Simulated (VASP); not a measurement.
VASP ran on this input.

**INCAR**
```
SYSTEM = VN
PREC = Accurate
ENCUT = 520
EDIFF = 1E-6
NELM = 100
ALGO = Normal
LREAL = .FALSE.
LASPH = .TRUE.
ISMEAR = 1
SIGMA = 0.1
GGA = PE
LMAXMIX = 4
LWAVE = .FALSE.
LCHARG = .FALSE.
ISIF = 2
NBANDS = 7
```

**KPOINTS**
```
Automatic mesh
0
Gamma
11 11 11
0 0 0
```

File POSCAR:
```
VN
1
    0.0000000000     2.1114000000     2.1114000000
    2.1114000000     0.0000000000     2.1114000000
    2.1114000000     2.1114000000     0.0000000000
V N
1 1
Direct
  0.0000000000   0.0000000000   0.0000000000
  0.5000000000   0.5000000000   0.5000000000
```

POTCAR, in this order: V_sv N (PBE.64 set). Program: vasp_std.

Output of the run:

File standard output:
```
 POSCAR found type information on POSCAR V N
 POSCAR found :  2 types and       2 ions
 Reading from existing POTCAR
 Reading from existing POTCAR
 LDA part: xc-table for (Slater+PW92), standard interpolation

 -----------------------------------------------------------------------------
|                                                                             |
|     EEEEEEE  RRRRRR   RRRRRR   OOOOOOO  RRRRRR      ###     ###     ###     |
|     E        R     R  R     R  O     O  R     R     ###     ###     ###     |
|     E        R     R  R     R  O     O  R     R     ###     ###     ###     |
|     EEEEE    RRRRRR   RRRRRR   O     O  RRRRRR       #       #       #      |
|     E        R   R    R   R    O     O  R   R                               |
|     E        R    R   R    R   O     O  R    R      ###     ###     ###     |
|     EEEEEEE  R     R  R     R  OOOOOOO  R     R     ###     ###     ###     |
|                                                                             |
|     The number of bands is not sufficient to hold all electrons. I am       |
|     sorry, but this calculation does not make sense. If you want to         |
|     calculate only selected states, you need to set either EFERMI or        |
|     EREF. EREF specifies around which energy states are supposed to be      |
|     calculated.                                                             |
|     I found NBANDS = 7, NELECT = 18.                                        |
|                                                                             |
|       ---->  I REFUSE TO CONTINUE WITH THIS SICK JOB ... BYE!!! <----       |
|                                                                             |
 -----------------------------------------------------------------------------
```

Question: From input and log, find the fault in this run and mend it.

Answer: The cause: NBANDS is too small to hold all electrons. VASP stops with an error: The number of bands is not sufficient to hold all electrons. I am sorry, but this calculation does not make sense. If you want to calculate only selected states, you need to set either EFERMI or EREF. EREF specifies around which energy states are supposed to be calculated. I found NBANDS = 7, NELECT = 18. ----> I REFUSE TO CONTINUE WITH THIS SICK JOB ... BYE!!! <---- To mend it, remove NBANDS.

The mended run (PBE GGA, plane waves, VASP's PBE PAW potentials (set 64)) converges, and its OSZICAR ends with
```
   1 F= -.19212295E+02 E0= -.19212361E+02  d E =0.197502E-03
```

The compound is VN in the rock salt structure, which distorts at low temperature. The cell was not relaxed at this level. The run is not spin-polarised, so no magnetic state was tried.
